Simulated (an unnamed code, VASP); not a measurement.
# GeCl2 in two plane-wave programs, part 2 of 2

Aim: how closely do two programs agree when they are given the same cell, functional and k mesh? The cell is generated by rule, not measured, and may not be a known phase. The cell is taken from a series of runs on this material, whose earlier steps may have relaxed, scaled, displaced or heated it; both programs get it as it stands.

VASP 6.6.1 and the unnamed code.

So far. Step 2 (VASP: single point, PBEsol, pair 1): The run ends at a pressure of 0.74 GPa, with forces up to 0.12 eV/Å. Step 3 (unnamed code: single point, PBEsol, pair 1): The run ends at a pressure of 0.80 GPa, with forces up to 0.12 eV/Å.

**5. VASP: single point, PBEsol, pair 2**

Level of this step: PBEsol; plane waves and PAW (Ge_d, Cl); invented cell (VASP).

With cell and atoms fixed, the geometry can't cause a difference; cores, projectors, grids and the points listed under the comparison can.

Input file INCAR:

```
SYSTEM = GeCl2
PREC = Accurate
ENCUT = 500
EDIFF = 1E-06
NELM = 120
ISMEAR = 0
SIGMA = 0.02
LREAL = .FALSE.
ALGO = Normal
GGA = PS
NBANDS = 69
LORBIT = 11
LWAVE = .FALSE.
LCHARG = .FALSE.
ISIF = 2
LASPH = .TRUE.
GGA_COMPAT = .FALSE.
EFERMI = MIDGAP
KPAR = 2
```

Input file POSCAR:

```
GeCl2
1.0
    0.0000000000     -3.2449479433     -3.2449479433
    0.0000000000      3.2449479433     -3.2449479433
   12.9797917732      0.0000000000      0.0000000000
Ge Cl
4 8
Direct
    0.5000000000      0.5000000000      0.7500000000
    0.5000000000      0.5000000000      0.2500000000
    0.0493074166      0.9506925834      0.5000000000
    0.9506925834      0.0493074166      0.0000000000
    0.0155132018      0.4665687137      0.8750000000
    0.9844867982      0.5334312863      0.3750000000
    0.4665687137      0.0155132018      0.6250000000
    0.5334312863      0.9844867982      0.1250000000
    0.0155132018      0.4665687137      0.1250000000
    0.9844867982      0.5334312863      0.6250000000
    0.5334312863      0.9844867982      0.8750000000
    0.4665687137      0.0155132018      0.3750000000
```

Input file KPOINTS:

```
Automatic mesh
0
Gamma
6 6 2
0 0 0
```

Potentials, in the order of the species: Ge_d and Cl (PBE family, release 64).

On the command line:

```
$ mpirun -np 2 vasp_std
```

Numbers of over 12 decimals in the logs are rounded to 6 here.

What it wrote:

```text
[banner, memory and clock lines left out]
running    2 mpi-ranks, on    1 nodes
[...]
[... a notice as in an earlier step ...]

 LDA part: xc-table for (Slater+PW92), standard interpolation
 POSCAR, INCAR and KPOINTS ok, starting setup
[...]
entering main loop
       N       E                     dE             d eps       ncg     rms          rms(c)
DAV:   1     0.153592910399E+04    0.15359E+04   -0.45596E+04  4873   0.299E+03
DAV:   2     0.308911217758E+03   -0.12270E+04   -0.11617E+04  3620   0.938E+02
DAV:   3    -0.128888289137E+02   -0.32180E+03   -0.30376E+03  4283   0.240E+02
DAV:   4    -0.436858296857E+02   -0.30797E+02   -0.30114E+02  4136   0.864E+01
[...]
DAV:  12    -0.433738229237E+02    0.83119E-05   -0.66960E-05  4375   0.391E-02    0.100E-02
DAV:  13    -0.433738360732E+02   -0.13149E-04   -0.18848E-05  3589   0.157E-02    0.353E-03
DAV:  14    -0.433738364598E+02   -0.38665E-06   -0.10585E-06  2828   0.756E-03
   1 F= -.43373836E+02 E0= -.43373836E+02  d E =0.000000E+00
```

From OUTCAR (step 5):

```text
  Total        1.3989967      3.9514062      3.1455816      0.0000000      0.0000000      0.0000000
  in kB        8.2000041     23.1605608     18.4373437      0.0000000      0.0000000      0.0000000
  external PRESSURE =      16.5993029 kB  Pullay stress =       0.0000000 kB

 POSITION                                       TOTAL-FORCE (eV/Angst)
 -----------------------------------------------------------------------------------
      9.73484      0.00000     -3.24495         0.000000     -0.000000      0.000000
      3.24495      0.00000     -3.24495         0.000000     -0.000000      0.000000
      6.48990      2.92495     -3.24495         0.000000      0.464589      0.000000
      0.00000     -2.92495     -3.24495         0.000000     -0.464589      0.000000
     11.35732      1.46365     -1.56433        -0.239902      0.134645     -0.189069
      4.86742     -1.46365     -4.92557        -0.239902     -0.134645      0.189069
      8.11237     -1.46365     -1.56433         0.239902     -0.134645     -0.189069
      1.62247      1.46365     -4.92557         0.239902      0.134645      0.189069
      1.62247      1.46365     -1.56433         0.239902      0.134645     -0.189069
      8.11237     -1.46365     -4.92557         0.239902     -0.134645      0.189069
     11.35732      1.46365     -4.92557        -0.239902      0.134645      0.189069
      4.86742     -1.46365     -1.56433        -0.239902     -0.134645     -0.189069
 -----------------------------------------------------------------------------------
    total drift:                                0.000000     -0.000000      0.000000

  FREE ENERGIE OF THE ION-ELECTRON SYSTEM (eV)
  ---------------------------------------------------
  free  energy   TOTEN  =       -43.3738364598 eV

  energy  without entropy=      -43.3738364598  energy(sigma->0) =      -43.37383646

[... 2 parts as in an earlier step ...]

[... 1 further part left out ...]
[key lines of the parts left out:]
E-fermi :   3.4674
```

The run ends at a pressure of 1.66 GPa, with forces up to 0.46 eV/Å.

**6. The unnamed code: single point, PBEsol, pair 2**

The same cell, functional, mesh and smearing now go to the unnamed code, which takes its cutoff from its data sets.

The cell is taken from a series of runs on this material, whose earlier steps may have relaxed, scaled, displaced or heated it; both programs get it as it stands.

Input file input.yaml:

```yaml
crystal:
  lattice:
    - [0.0, -3.2449479433, -3.2449479433]
    - [0.0, 3.2449479433, -3.2449479433]
    - [12.9797917732, 0.0, 0.0]
  atoms:
    - { symbol: Ge, position: [0.5, 0.5, 0.75] }
    - { symbol: Ge, position: [0.5, 0.5, 0.25] }
    - { symbol: Ge, position: [0.0493074166, -0.0493074166, 0.5] }
    - { symbol: Ge, position: [-0.0493074166, 0.0493074166, 0.0] }
    - { symbol: Cl, position: [0.0155132018, 0.4665687137, 0.875] }
    - { symbol: Cl, position: [-0.0155132018, 0.5334312863, 0.375] }
    - { symbol: Cl, position: [0.4665687137, 0.0155132018, 0.625] }
    - { symbol: Cl, position: [0.5334312863, -0.0155132018, 0.125] }
    - { symbol: Cl, position: [0.0155132018, 0.4665687137, 0.125] }
    - { symbol: Cl, position: [-0.0155132018, 0.5334312863, 0.625] }
    - { symbol: Cl, position: [0.5334312863, -0.0155132018, 0.875] }
    - { symbol: Cl, position: [0.4665687137, 0.0155132018, 0.375] }
kpoints:
  mp_grid: { grid: [6, 6, 2] }
hamiltonian:
  xc: pbesol
scf:
  occupations: { method: gaussian, width: 0.02 }
output:
  forces: true
  stress: true
  eigenvalues: true
```

On the command line:

```
$ dft run input.yaml --threads 4 --pin off --max-ram 7168MiB --backend cpu --events-out ev --progress --plain --runs-dir out
```

What it wrote:

```text
[...]
Crystal: 12 atoms, lattice volume = 273.346 Å³
Basis set: ecut = 420 eV, 5363 PW (Γ), exchange–correlation on 64×64×180 points (8 copies of the dense FFT grid, shifted against one another)
Bands: 68, of which v1, the nominal top of the filled ones, is band 56 counted from 1 (55 counted from 0)
Symmetry: 8 space group operations
[...]
k-points: 26 of 72
[...]
k-point 0: bands = [... 52 lower, 3.5336, 3.5858, 3.6593, 3.9610, 6.5089, 6.7922, 6.9401, 7.3980, ... 5 higher]
  k-point 1: bands = [... 52 lower, 3.6084, 3.6084, 3.6693, 3.6693, 6.7383, 6.7383, 7.0989, 7.0989, ... 5 higher]
  k-point 2: bands = [... 52 lower, 3.5951, 3.6598, 3.8987, 4.0466, 6.8503, 7.1088, 7.3480, 7.3893, ... 5 higher]
  k-point 25: bands = [... 52 lower, 3.8860, 3.8860, 3.9656, 3.9656, 7.6255, 7.6255, 8.0423, 8.0423, ... 5 higher]
[key lines of the parts left out:]
SCF converged after 8 iterations
Free energy (F): -25508.148369 eV
Fermi energy:    5.538093 eV
P = ⅓ Tr σ = 1.7175 GPa (17.175 kbar)
```

It took 5 s on 4 threads of Arm Neoverse V2, shared host; peak memory 0.93 GiB.

The run ends at a pressure of 1.72 GPa, with forces up to 0.46 eV/Å.

**7. Side by side**

Compared:

| quantity | unnamed code | VASP | difference |
| --- | --- | --- | --- |
| pressure (GPa) | 1.72 | 1.66 | +0.06 |
| gap on the k mesh (eV) | 1.942 | 1.941 | +0.001 |

Forces on 7 of the 12 atoms, those with the largest forces and the largest differences (eV/Å; atoms numbered as in POSCAR):

```csv
atom,"unnamed code x, y, z","VASP x, y, z"
Ge3,"0.000, 0.459, 0.000","0.000, 0.465, 0.000"
Ge4,"0.000, -0.459, 0.000","0.000, -0.465, 0.000"
Cl5,"-0.239, 0.133, -0.186","-0.240, 0.135, -0.189"
Cl6,"-0.239, -0.133, 0.186","-0.240, -0.135, 0.189"
Cl7,"0.239, -0.133, -0.186","0.240, -0.135, -0.189"
Cl8,"0.239, 0.133, 0.186","0.240, 0.135, 0.189"
Cl10,"0.239, -0.133, 0.186","0.240, -0.135, 0.189"
```

The forces differ by 1.9 meV/Å r.m.s., which is 1.0 % of the r.m.s. force of 0.192 eV/Å (both taken over all components). A gap on the mesh is an upper bound, since the band edges may lie between its points.

**8. VASP: single point, PBEsol, pair 3**

With cell and atoms fixed, the geometry can't cause a difference; cores, projectors, grids and the points listed under the comparison can.

INCAR is that of step 5.

Input file POSCAR:

```
GeCl2
1.0
    0.0000000000     -3.2449479433     -3.2449479433
    0.0000000000      3.2449479433     -3.2449479433
   12.9797917732      0.0000000000      0.0000000000
Ge Cl
4 8
Direct
    0.5000000000      0.5000000000      0.7500000000
    0.5000000000      0.5000000000      0.2500000000
    0.0693385546      0.9306614454      0.5000000000
    0.9306614454      0.0693385546      0.0000000000
    0.0218154400      0.4529872537      0.8750000000
    0.9781845600      0.5470127463      0.3750000000
    0.4529872537      0.0218154400      0.6250000000
    0.5470127463      0.9781845600      0.1250000000
    0.0218154400      0.4529872537      0.1250000000
    0.9781845600      0.5470127463      0.6250000000
    0.5470127463      0.9781845600      0.8750000000
    0.4529872537      0.0218154400      0.3750000000
```

KPOINTS is that of step 5.

On the command line:

```
$ mpirun -np 2 vasp_std
```

What it wrote:

```text
[... set-up lines as in an earlier step ...]
 entering main loop
       N       E                     dE             d eps       ncg     rms          rms(c)
DAV:   1     0.153047862054E+04    0.15305E+04   -0.45548E+04  4914   0.297E+03
DAV:   2     0.307781660837E+03   -0.12227E+04   -0.11576E+04  3628   0.944E+02
DAV:   3    -0.128841966201E+02   -0.32067E+03   -0.30368E+03  4283   0.240E+02
DAV:   4    -0.432927939910E+02   -0.30409E+02   -0.29788E+02  4240   0.871E+01
[...]
DAV:  12    -0.429318137088E+02    0.10993E-04   -0.93355E-05  4559   0.517E-02    0.978E-03
DAV:  13    -0.429318297117E+02   -0.16003E-04   -0.25837E-05  3552   0.165E-02    0.491E-03
DAV:  14    -0.429318301529E+02   -0.44120E-06   -0.17504E-06  3090   0.828E-03
   1 F= -.42931830E+02 E0= -.42931830E+02  d E =0.000000E+00
```

From OUTCAR (step 8):

```text
  Total        4.3637240      6.1771732      6.7884626      0.0000000      0.0000000      0.0000000
  in kB       25.5772984     36.2065524     39.7895312      0.0000000      0.0000000      0.0000000
  external PRESSURE =      33.8577940 kB  Pullay stress =       0.0000000 kB

 POSITION                                       TOTAL-FORCE (eV/Angst)
 -----------------------------------------------------------------------------------
      9.73484      0.00000     -3.24495         0.000000      0.000000     -0.000000
      3.24495      0.00000     -3.24495         0.000000      0.000000     -0.000000
      6.48990      2.79495     -3.24495         0.000000      1.471502     -0.000000
      0.00000     -2.79495     -3.24495         0.000000     -1.471502     -0.000000
     11.35732      1.39913     -1.54071        -0.530795      0.399418     -0.509626
      4.86742     -1.39913     -4.94919        -0.530795     -0.399418      0.509626
      8.11237     -1.39913     -1.54071         0.530795     -0.399418     -0.509626
      1.62247      1.39913     -4.94919         0.530795      0.399418      0.509626
      1.62247      1.39913     -1.54071         0.530795      0.399418     -0.509626
      8.11237     -1.39913     -4.94919         0.530795     -0.399418      0.509626
     11.35732      1.39913     -4.94919        -0.530795      0.399418      0.509626
      4.86742     -1.39913     -1.54071        -0.530795     -0.399418     -0.509626
 -----------------------------------------------------------------------------------
    total drift:                                0.000000      0.000000     -0.000000

  FREE ENERGIE OF THE ION-ELECTRON SYSTEM (eV)
  ---------------------------------------------------
  free  energy   TOTEN  =       -42.9318301529 eV

  energy  without entropy=      -42.9318301529  energy(sigma->0) =      -42.93183015

[... 2 parts as in an earlier step ...]

[... 1 further part left out ...]
[key lines of the parts left out:]
E-fermi :   3.4991
```

The run ends at a pressure of 3.39 GPa, with forces up to 1.5 eV/Å.

**9. The unnamed code: single point, PBEsol, pair 3**

The same cell, functional, mesh and smearing now go to the unnamed code, which takes its cutoff from its data sets.

The cell is taken from a series of runs on this material, whose earlier steps may have relaxed, scaled, displaced or heated it; both programs get it as it stands.

Input file input.yaml:

```yaml
crystal:
  lattice:
    - [0.0, -3.2449479433, -3.2449479433]
    - [0.0, 3.2449479433, -3.2449479433]
    - [12.9797917732, 0.0, 0.0]
  atoms:
    - { symbol: Ge, position: [0.5, 0.5, 0.75] }
    - { symbol: Ge, position: [0.5, 0.5, 0.25] }
    - { symbol: Ge, position: [0.0693385546, -0.0693385546, 0.5] }
    - { symbol: Ge, position: [-0.0693385546, 0.0693385546, 0.0] }
    - { symbol: Cl, position: [0.02181544, 0.4529872537, 0.875] }
    - { symbol: Cl, position: [-0.02181544, 0.5470127463, 0.375] }
    - { symbol: Cl, position: [0.4529872537, 0.02181544, 0.625] }
    - { symbol: Cl, position: [0.5470127463, -0.02181544, 0.125] }
    - { symbol: Cl, position: [0.02181544, 0.4529872537, 0.125] }
    - { symbol: Cl, position: [-0.02181544, 0.5470127463, 0.625] }
    - { symbol: Cl, position: [0.5470127463, -0.02181544, 0.875] }
    - { symbol: Cl, position: [0.4529872537, 0.02181544, 0.375] }
kpoints:
  mp_grid: { grid: [6, 6, 2] }
hamiltonian:
  xc: pbesol
scf:
  occupations: { method: gaussian, width: 0.02 }
output:
  forces: true
  stress: true
  eigenvalues: true
```

On the command line:

```
$ dft run input.yaml --threads 4 --pin off --max-ram 7168MiB --backend cpu --events-out ev --progress --plain --runs-dir out
```

What it wrote:

```text
[...]
Crystal: 12 atoms, lattice volume = 273.346 Å³
Basis set: ecut = 420 eV, 5363 PW (Γ), exchange–correlation on 64×64×180 points (8 copies of the dense FFT grid, shifted against one another)
Bands: 68, of which v1, the nominal top of the filled ones, is band 56 counted from 1 (55 counted from 0)
Symmetry: 8 space group operations
[...]
k-points: 26 of 72
[...]
k-point 0: bands = [... 52 lower, 3.6444, 3.8891, 3.9201, 4.0236, 6.2992, 6.6328, 6.8104, 7.5966, ... 5 higher]
  k-point 1: bands = [... 52 lower, 3.6619, 3.6619, 3.9803, 3.9803, 6.5907, 6.5907, 6.9088, 6.9088, ... 5 higher]
  k-point 2: bands = [... 52 lower, 3.5588, 3.8218, 3.9988, 4.3957, 6.6379, 6.9634, 7.2161, 7.3960, ... 5 higher]
  k-point 25: bands = [... 52 lower, 3.9467, 3.9467, 4.1379, 4.1379, 7.4616, 7.4616, 8.1014, 8.1014, ... 5 higher]
[key lines of the parts left out:]
SCF converged after 8 iterations
Free energy (F): -25507.709859 eV
Fermi energy:    5.566887 eV
P = ⅓ Tr σ = 3.4327 GPa (34.327 kbar)
```

It took 4.8 s on 4 threads of Arm Neoverse V2, shared host; peak memory 0.92 GiB.

The run ends at a pressure of 3.43 GPa, with forces up to 1.5 eV/Å.

**10. Side by side**

The two programs side by side:

```csv
quantity,unnamed code,VASP,difference
pressure (GPa),3.43,3.39,+0.05
gap on the k mesh (eV),1.465,1.460,+0.005
```

Forces on 7 of the 12 atoms, those with the largest forces and the largest differences (eV/Å; atoms numbered as in POSCAR):

```
atom        unnamed x, y, z           VASP x, y, z
 Ge3    0.000, 1.462, 0.000    0.000, 1.472, 0.000
 Ge4   0.000, -1.462, 0.000   0.000, -1.472, 0.000
 Cl5  -0.529, 0.397, -0.505  -0.531, 0.399, -0.510
 Cl6  -0.529, -0.397, 0.505  -0.531, -0.399, 0.510
 Cl7  0.529, -0.397, -0.505  0.531, -0.399, -0.510
 Cl8    0.529, 0.397, 0.505    0.531, 0.399, 0.510
Cl10   0.529, -0.397, 0.505   0.531, -0.399, 0.510
```

The forces differ by 3.2 meV/Å r.m.s., which is 0.6 % of the r.m.s. force of 0.525 eV/Å (both taken over all components). A gap on the mesh is an upper bound, since the band edges may lie between its points.

**11. What came out**

| Quantity | Value |
| --- | --- |
| r.m.s. force difference (single point, PBEsol, pair 1) | 0.89 meV/Å |
| r.m.s. force difference (single point, PBEsol, pair 2) | 1.9 meV/Å |
| r.m.s. force difference (single point, PBEsol, pair 3) | 0.61 % of the r.m.s. force |

**Reading.** The r.m.s. force difference is 0.61 % of the r.m.s. force (single point, PBEsol, pair 3), within the 3 % picked in this series as the mark of a large difference. 5 further pairs of this series are not shown here. How closely two codes agree says nothing of how well the functional describes the real material.

[Lines on the potential files, build, host, timing and source positions are cut from VASP's logs without a mark.]

[Logs are printed without paths, hosts, clocks, repeated set-up lines and the standing remarks that a program may print on its own settings, such as how far it seeks lower states.]

[Hosts, paths, dates, database ids (printed as entryN), source tags and the programs' standing remarks are cut or masked in the printed files.]

[VASP runs that did not converge can be left out without a line of their own.]
